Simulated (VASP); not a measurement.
VASP runs on Mg2Ge (antifluorite) share one base input (PBE GGA, plane waves, VASP's PBE PAW potentials (set 64)) and change the settings named in each case.

### INCAR
```
! general
SYSTEM   =  Mg2Ge
PREC     =  Accurate
ENCUT    =  400
LREAL    =  .False.   ! projection in real space or not
LASPH    =  .True.

! electronic loop
EDIFF    =  1E-6   ! SCF stop (eV)
NELM     =  100   ! most electronic steps
ALGO     =  Normal
LMAXMIX  =  4   ! l cut-off of mixed one-centre charges

! smearing
ISMEAR   =  0   ! Gaussian
SIGMA    =  0.05   ! width (eV)

! functional
GGA      =  PE

! ions
ISIF     =  2   ! forces and stress, cell fixed

! output
LWAVE    =  .False.
LCHARG   =  .False.
```

### KPOINTS
```
kpoints
0
gamma
 6 6 6
```

**POSCAR**
```
Mg2Ge
1
    0.0000000000     3.1420860000     3.1914860000
    3.1297450000     0.0000000000     3.1914860000
    3.1297450000     3.1420860000     0.0000000000
Mg Ge
2 1
Direct
  0.2500000000   0.2500000000   0.2500000000
  0.7500000000   0.7500000000   0.7500000000
 -0.0068910000   0.0068910000   0.0068910000
```

POTCAR, in this order: Mg Ge_d (PBE.64 set). Program: vasp_std.

| change | pressure (GPa) | electronic steps |
|---|---|---|
| base run | 2.65 | 12 |
| EDIFF = 1E-2 | 9.41 | 8 |
| EDIFF = 1E-3 | 2.98 | 9 |
| EDIFF = 1E-4 | 2.42 | 10 |
| EDIFF = 1E-5 | 2.86 | 11 |
| EDIFF = 1E-8 | 2.67 | 16 |

At EDIFF = 1E-2 the electronic loop stops too early for the stress: the pressure comes out at 9.41 GPa, against 2.67 GPa at 1E-8. From 1E-3 to 1E-5 it still scatters around the converged value.

 

Left out are runs that ran out of time, are held back, or changed the cell or the kind of run, fixed moments of cells without a moment, rows past the twelfth, gaps on odd meshes, pressures of charged cells and columns that move by less than the noise.

The compound is Mg2Ge in the antifluorite structure. The cell was not relaxed at this level, it is distorted from the ideal structure.
